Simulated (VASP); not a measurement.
# MgSiTe3 (Pm-3m) in VASP: notebook, part 2 of 2

VASP 6.6.1. The steps go on from the part before.

**3. Single point, PBE**

This run uses another cell than the first one, of 29.76 Å³/atom, 2.209 times its volume.

INCAR

```
SYSTEM = MgSiTe3
ALGO = Normal ; EDIFF = 1E-7
ENCUT = 520 ; GGA = PE
ISIF = 2 ; ISMEAR = 1
LASPH = .True. ; LCHARG = .False.
LREAL = .False. ; LWAVE = .False.
NBANDS = 20 ; NELM = 100
PREC = Accurate ; SIGMA = 0.2
```

KPOINTS

```
k-points
0
Gamma
  8 8 8
  0 0 0
```

POSCAR

```
MgSiTe3
1.0
    5.2989147850      0.0000000000      0.0000000000
    0.0000000000      5.2989147850      0.0000000000
    0.0000000000      0.0000000000      5.2989147850
Mg Si Te
1 1 3
Direct
    0.5000000000      0.5150974309      0.5000000000
    0.0000000000      0.0014286496      0.0000000000
    0.0000000000      0.5000357932      0.0000000000
    0.0000000000     -0.0016129855      0.5000000000
    0.5000000000     -0.0016129855      0.0000000000
```

Potentials or basis: VASP PAW PBE potentials, release 64 (Mg, Si, Te).

Command:

```
$ cat potpaw_PBE.64/Mg/POTCAR potpaw_PBE.64/Si/POTCAR potpaw_PBE.64/Te/POTCAR > POTCAR
$ mpirun -np 1 vasp_std > vasp.out
```

OUTCAR:

```text
SYSTEM = MgSiTe3
   EDIFF = 1E-7
   ENCUT = 520
   GGA = PE
   ISIF = 2
   ISMEAR = 1
   LASPH = .True.
   LREAL = .False.
   NELM = 100
   PREC = Accurate

 ion  position               nearest neighbor table
   1  0.500  0.515  0.500-
   2  0.000  0.001  0.000-   3 2.64   4 2.65   5 2.65   4 2.65   5 2.65   3 2.66
   3  0.000  0.500  0.000-   2 2.64   2 2.66
   4  0.000  0.998  0.500-   2 2.65   2 2.65
   5  0.500  0.998  0.000-   2 2.65   2 2.65

  LATTYP: Found a simple cubic cell.
 ALAT       =     5.2989147850

  Lattice vectors:

 A1 = (   5.2989147850,   0.0000000000,   0.0000000000)
 A2 = (   0.0000000000,   5.2989147850,   0.0000000000)
 A3 = (   0.0000000000,   0.0000000000,   5.2989147850)

Analysis of symmetry for initial positions (statically):
=====================================================================
 Subroutine PRICEL returns:
 Original cell was already a primitive cell.

 Routine SETGRP: Setting up the symmetry group for a
 simple cubic supercell.

 Subroutine GETGRP returns: Found  8 space group operations
 (whereof  8 operations were pure point group operations)
 out of a pool of 48 trial point group operations.

The static configuration has the point symmetry C_4v.

Analysis of symmetry for dynamics (positions and initial velocities):
=====================================================================
 Subroutine PRICEL returns:
 Original cell was already a primitive cell.

 Routine SETGRP: Setting up the symmetry group for a
 simple cubic supercell.

 Subroutine GETGRP returns: Found  8 space group operations
 (whereof  8 operations were pure point group operations)
 out of a pool of 48 trial point group operations.

The dynamic configuration has the point symmetry C_4v.

 Subroutine INISYM returns: Found  8 space group operations
[... 117 lines left out ...]
   EFERMI =   0.00;   METHOD = LEGACY
   ISMEAR =     1;   SIGMA  =   0.20  broadening in eV -4-tet -1-fermi 0-gaus
   EFERMI_NEDOS =   21; number of points for ismear=-14 and -15
   IALGO  =     38    algorithm
   IMIX   =      4    mixing-type and parameters
     AMIX     =   0.40;   BMIX     =  1.00
     AMIX_MAG =   1.60;   BMIX_MAG =  1.00
  volume/ion in A,a.u.               =      29.76       200.81
  Fermi-wavevector in a.u.,A,eV,Ry     =   0.891165  1.684058 10.805417  0.794176
  Thomas-Fermi vector in A             =   2.012950
   LORBIT       =      0    0 simple, 1 ext, 2 COOP (PROOUT), +10 PAW based schemes
   GGA     = PE    functional components
   LHFCALC =     F    Hartree Fock is set to
   AEXX    =    0.0000 exact exchange contribution
   IVDW    =     0    specifies the selected vdW correction
   LEPSILON=     F    determine dielectric tensor
   LRPA    =     F    only Hartree local field effects (RPA)
 non-spin polarized calculation
 Methfessel and Paxton  Order N= 1 SIGMA  =   0.20
  energy-cutoff  :      520.00
  volume of cell :      148.79
 maximum number of plane-waves:      4032
 NGX is ok and might be reduce to    40
   NGX = 19   NGY = 19   NGZ = 19

 number of electron      24.0000000 magnetization

 Free energy of the ion-electron system (eV)
  ---------------------------------------------------
  ext. energy  EPLUGINS =         0.00000000
  ---------------------------------------------------
  free energy    TOTEN  =       -15.12424958 eV

  energy without entropy =      -15.10490984  energy(sigma->0) =      -15.11780300

 E-fermi :   4.9411     XC(G=0):  -8.9498

 val. band max:        4.9341254998   @ k =   0.3750   0.2500   0.2500
 cond. band min:       4.9427160798   @ k =   0.2500   0.2500   0.2500
 fundamental gap:      0.0085905800
 Fermi energy:         4.9411206915

 k-point     1 :       0.0000    0.0000    0.0000
  band No.  band energies     occupation
      1      -8.1045      2.00000
      2      -5.1353      2.00000
      3      -5.1351      2.00000
      4      -0.5414      2.00000
      5      -0.5397      2.00000
      6      -0.5397      2.00000
[... 541 lines left out ...]
     19      10.1963      0.00000
     20      10.4387      0.00000

 [... further k-points ...]
[... 5 lines left out ...]
  --------------------------------------------------------------------------------------
  -------------------------------------------------------------------------------------
  Total       -0.0006721     -0.0017523     -0.0006721     -0.0000000      0.0000000      0.0000000
  in kB       -0.0072375     -0.0188697     -0.0072375     -0.0000000      0.0000000      0.0000000
  external PRESSURE =      -0.0111149 kB  Pullay stress =       0.0000000 kB

 VOLUME and BASIS-vectors are now :
 -----------------------------------------------------------------------------
  energy-cutoff  :      520.00
  volume of cell :      148.79
      direct lattice vectors                 reciprocal lattice vectors
     5.298914785  0.000000000  0.000000000     0.188717887  0.000000000  0.000000000
     0.000000000  5.298914785  0.000000000     0.000000000  0.188717887  0.000000000
     0.000000000  0.000000000  5.298914785     0.000000000  0.000000000  0.188717887

 POSITION                                       TOTAL-FORCE (eV/Angst)
 -----------------------------------------------------------------------------------
      2.64946      2.72946      2.64946        -0.000000      0.096695     -0.000000
      0.00000      0.00757      0.00000         0.000000      0.010120     -0.000000
      0.00000      2.64965      0.00000        -0.000000      0.002158     -0.000000
      0.00000      5.29037      2.64946        -0.000000     -0.054486      0.000000
      2.64946      5.29037      0.00000        -0.000000     -0.054486      0.000000
 -----------------------------------------------------------------------------------
    total drift:                                0.000000     -0.000192      0.000000

  FREE ENERGIE OF THE ION-ELECTRON SYSTEM (eV)
  ---------------------------------------------------
  free  energy   TOTEN  =       -15.1242495763 eV

  energy  without entropy=      -15.1049098399  energy(sigma->0) =      -15.11780300
```

OSZICAR:

```text
N       E                     dE             d eps       ncg     rms          rms(c)
DAV:   1     0.882781150001E+02    0.88278E+02   -0.85744E+03  3000   0.937E+02
DAV:   2    -0.859380518127E+01   -0.96872E+02   -0.93906E+02  3988   0.140E+02
DAV:   3    -0.155817881337E+02   -0.69880E+01   -0.68891E+01  3712   0.387E+01
DAV:   4    -0.157233386323E+02   -0.14155E+00   -0.14146E+00  3924   0.638E+00
DAV:   5    -0.157264051679E+02   -0.30665E-02   -0.30664E-02  3780   0.907E-01    0.103E+01
DAV:   6    -0.152016458082E+02    0.52476E+00   -0.74228E-01  3476   0.244E+00    0.572E+00
DAV:   7    -0.151349274467E+02    0.66718E-01   -0.49421E-01  3584   0.172E+00    0.145E+00
DAV:   8    -0.151271496509E+02    0.77778E-02   -0.10684E-01  3400   0.107E+00    0.294E-01
DAV:   9    -0.151242814729E+02    0.28682E-02   -0.14768E-02  3448   0.401E-01    0.150E-01
DAV:  10    -0.151243604511E+02   -0.78978E-04   -0.62509E-04  3580   0.111E-01    0.613E-02
DAV:  11    -0.151242535743E+02    0.10688E-03   -0.64025E-04  3476   0.795E-02    0.157E-02
DAV:  12    -0.151242494917E+02    0.40826E-05   -0.45514E-05  3356   0.264E-02    0.120E-02
DAV:  13    -0.151242495763E+02   -0.84607E-07   -0.87365E-07  3640   0.460E-03
   1 F= -.15124250E+02 E0= -.15117803E+02  d E =-.193397E-01
```

stdout:

```text
POSCAR found type information on POSCAR MgSiTe
 POSCAR found :  3 types and       5 ions
 scaLAPACK will be used
 LDA part: xc-table for (Slater+PW92), standard interpolation
 POSCAR, INCAR and KPOINTS ok, starting setup
 FFT: planning ... GRIDC
 FFT: planning ... GRID_SOFT
 FFT: planning ... GRID
 WAVECAR not read
 entering main loop
```

It took 59 s on 1 thread of Intel Xeon 6975P-C (Granite Rapids), shared host; peak memory 0.39 GiB.

Results:

```yaml
Free_energy: -15.1242 eV
Pressure: 0.0 GPa
Largest_force: 0.097 eV/Å
Band_gap_on_the_k_mesh: none (metal or under the smearing width)
```

Forces on the atoms (eV/Å):
```
Mg   0.000  0.097  0.000
Si   0.000  0.010  0.000
Te   0.000  0.002  0.000
Te   0.000 -0.054  0.000
Te   0.000 -0.054  0.000
```

The run has no spin-orbit coupling, so splittings on Te are missing.
